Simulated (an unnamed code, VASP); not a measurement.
# Li3TaB4 in VASP and in the unnamed code

```
CELL_PARAMETERS angstrom
-2.78682 2.78682 2.78682
2.78682 -2.78682 2.78682
2.78682 2.78682 -2.78682
ATOMIC_POSITIONS crystal
Li 0.00000 0.50000 0.50000
Li 0.50000 0.50000 0.00000
Li 0.50000 0.00000 0.50000
Ta 0.00000 0.00000 0.00000
B 0.00000 0.00000 0.32821
B 0.32821 0.00000 0.00000
B 0.00000 0.32821 0.00000
B 0.67179 0.67179 0.67179
```

Change from the starting cell: species swapped into the Tl3VS4 type (I-43m, No. 217).

Alike in both runs: task relaxation of cell and atoms; functional PBE; k mesh 4 × 4 × 4; occupations gaussian, width 0.1 eV; no spin polarisation.

```csv
,VASP,unnamed code
version,VASP 6.6.1,unnamed code
potentials or method,"VASP PAW PBE potentials, release 64 (Li_sv, Ta_pv, B)","scalar-relativistic, plane waves, PAW"
plane-wave cutoff (eV),600,420
valence electrons in the cell,32,34
```

|  | VASP | unnamed code | unnamed code less VASP |
| --- | --- | --- | --- |
| gap on the k mesh at the Fermi level, each at its own relaxed structure (eV) | none | none | - |
| relaxed volume (Å³/atom) | 9.64 | 9.66 | +0.018 |
| relaxed cell length with the largest relative difference (Å) | 4.645 | 4.647 | +0.0029 |
| energy change over the relaxation (meV/atom) | -2750 | -2699 | +51.4 |

A gap of «none» marks a metal or a gap that the smearing closes. The two sets of potentials don't hold the same shells in valence.

Caveats: the k mesh is coarse (spacing up to 0.40 Å⁻¹), so the values aren't converged; the cutoff is under 1.25 times the usual one of these potentials, so pressure, stress and relaxed cells hold a basis-set (Pulay) error (VASP). Spin-orbit coupling is left out, which matters for the levels of Ta.

Run times:

- unnamed code: 23 s of wall time on 1 thread of an AMD EPYC 7R43 (Zen 3), started by `dft run input.yaml --threads 1 --pin off --max-ram 2048MiB --backend cpu --events-out ev --progress --plain --runs-dir out`.

Each time is that of a single run on a shared host, so it is rough. The unnamed code's time covers its whole relaxation, of 9 steps. The unnamed code was a development build. These times show the scale of the cost.
